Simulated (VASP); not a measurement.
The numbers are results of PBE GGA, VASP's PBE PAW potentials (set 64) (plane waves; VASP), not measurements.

The input files of a VASP run:

**POSCAR**
```
ScAl3
1
    4.0878100000     0.0000000000     0.0000000000
    0.0000000000     4.0878100000     0.0000000000
    0.0000000000     0.0000000000     4.0878100000
Sc Al
1 3
Direct
  0.0000000000   0.0000000000   0.0000000000
  0.5000000000   0.0000000000   0.5000000000
  0.0000000000   0.5000000000   0.5000000000
  0.5000000000   0.5000000000   0.0000000000
```

### KPOINTS
```
Automatic mesh
0
Gamma
11 11 11
0 0 0
```

### INCAR
```
! general
SYSTEM  = ScAl3
PREC    = Accurate
ENCUT   = 300
LREAL   = F
LASPH   = T   ! aspherical one-centre terms

! electronic loop
EDIFF   = 1E-6
NELM    = 100   ! most electronic steps
ALGO    = Normal
LMAXMIX = 4

! smearing
ISMEAR  = 0   ! Gaussian
SIGMA   = 0.1   ! width (eV)

! functional
GGA     = PE   ! PBE

! ions
ISIF    = 2   ! forces and stress, cell fixed

! output
LWAVE   = F
LCHARG  = F
```

POTCAR, in this order: Sc_sv Al (PBE.64 set). Program: vasp_std.

Output

OSZICAR:
```
       N       E                     dE             d eps       ncg     rms          rms(c)
DAV:   1     0.757077223544E+02    0.75708E+02   -0.63325E+03  1648   0.840E+02
DAV:   2    -0.152460365965E+02   -0.90954E+02   -0.89584E+02  1666   0.310E+02
DAV:   3    -0.201988736609E+02   -0.49528E+01   -0.47458E+01  2338   0.531E+01
DAV:   4    -0.202868503178E+02   -0.87977E-01   -0.87524E-01  2144   0.802E+00
DAV:   5    -0.202889003891E+02   -0.20501E-02   -0.20499E-02  2276   0.118E+00    0.883E+00
DAV:   6    -0.193598817880E+02    0.92902E+00   -0.47897E+00  2612   0.249E+01    0.316E+00
DAV:   7    -0.193114680163E+02    0.48414E-01   -0.89455E-02  1908   0.258E+00    0.182E+00
DAV:   8    -0.192876804814E+02    0.23788E-01   -0.37102E-02  2272   0.151E+00    0.219E-01
DAV:   9    -0.192874699213E+02    0.21056E-03   -0.30371E-03  1964   0.398E-01    0.881E-02
DAV:  10    -0.192874150929E+02    0.54828E-04   -0.21064E-04  2416   0.140E-01    0.717E-02
DAV:  11    -0.192874142732E+02    0.81972E-06   -0.30644E-05  2466   0.372E-02    0.512E-02
DAV:  12    -0.192874041795E+02    0.10094E-04   -0.34818E-05  1904   0.363E-02    0.562E-03
DAV:  13    -0.192874043034E+02   -0.12386E-06   -0.13764E-06  1638   0.745E-03
   1 F= -.19287404E+02 E0= -.19284827E+02  d E =-.515518E-02
```

### OUTCAR
```
------------------------ aborting loop because EDIFF is reached ----------------------------------------
  FORCE on cell =-STRESS in cart. coord.  units (eV):
  Direction    XX          YY          ZZ          XY          YZ          ZX
  --------------------------------------------------------------------------------------
  Total        0.4101230      0.4101230      0.4101230      0.0000000      0.0000000     -0.0000000
  in kB        9.6195012      9.6195012      9.6195012      0.0000000      0.0000000     -0.0000000
  external PRESSURE =       9.6195012 kB  Pullay stress =       0.0000000 kB
  volume of cell :       68.31
      direct lattice vectors                 reciprocal lattice vectors
     4.087810000  0.000000000  0.000000000     0.244629765  0.000000000  0.000000000
     0.000000000  4.087810000  0.000000000     0.000000000  0.244629765  0.000000000
     0.000000000  0.000000000  4.087810000     0.000000000  0.000000000  0.244629765
 POSITION                                       TOTAL-FORCE (eV/Angst)
 -----------------------------------------------------------------------------------
      0.00000      0.00000      0.00000         0.000000      0.000000      0.000000
      2.04391      0.00000      2.04391         0.000000      0.000000      0.000000
      0.00000      2.04391      2.04391         0.000000      0.000000      0.000000
      2.04391      2.04391      0.00000         0.000000      0.000000      0.000000
 -----------------------------------------------------------------------------------
    total drift:                               -0.000000      0.000000      0.000000
  FREE ENERGIE OF THE ION-ELECTRON SYSTEM (eV)
  ---------------------------------------------------
  free  energy   TOTEN  =       -19.2874043034 eV

  energy  without entropy=      -19.2822491258  energy(sigma->0) =      -19.28482671
```
(Selected blocks of OUTCAR.)

**OUTCAR**
```
 val. band max:        7.2568168418   @ k =   0.2727   0.1818   0.0909

 cond. band min:       7.3564792576   @ k =   0.2727   0.2727   0.0000


 Fermi energy:         7.2724753889

 k-point     1 :       0.0000    0.0000    0.0000
  band No.  band energies     occupation
      1     -41.6814      2.00000
      2     -20.3983      2.00000
      3     -20.3983      2.00000
      4     -20.3983      2.00000
      5      -2.7557      2.00000
      6       4.6560      2.00000
      7       4.6560      2.00000
      8       5.4608      2.00000
      9       5.4608      2.00000
     10       5.4608      2.00000
     11       8.5454      0.00000
     12       8.5844      0.00000
     13       8.5844      0.00000
     14       8.5844      0.00000

 k-point     2 :       0.0909    0.0000    0.0000
  band No.  band energies     occupation
      1     -41.6813      2.00000
      2     -20.4008      2.00000
      3     -20.3980      2.00000
      4     -20.3980      2.00000
      5      -2.6794      2.00000
      6       3.9768      2.00000
      7       4.7161      2.00000
      8       5.4707      2.00000
      9       5.4707      2.00000
     10       5.9331      2.00000
     11       8.5382      0.00000
     12       8.5382      0.00000
     13       8.6088      0.00000
     14       8.8687      0.00000

 k-point     3 :       0.1818    0.0000    0.0000
  band No.  band energies     occupation
      1     -41.6810      2.00000
      2     -20.4080      2.00000
      3     -20.3976      2.00000
      4     -20.3976      2.00000
      5      -2.4524      2.00000
      6       2.9345      2.00000
      7       4.8918      2.00000
      8       5.4956      2.00000
      9       5.4956      2.00000
     10       6.5146      2.00000
     11       8.4341      0.00000
     12       8.4341      0.00000
     13       8.6747      0.00000
     14       9.5833      0.00000

 k-point     4 :       0.2727    0.0000    0.0000
  band No.  band energies     occupation
...
```

At this cut-off the stress carries a Pulay error, which pulls relaxed volumes low.

The structure comes from a computed database's ScAl3 entry (Pm-3m); how it stands against other phases isn't given here. The cell was not relaxed at this level. ScAl3 is a metal here: the "val. band max" and "cond. band min" lines give only the levels on the k-mesh next to the Fermi energy, not the edges of a gap.
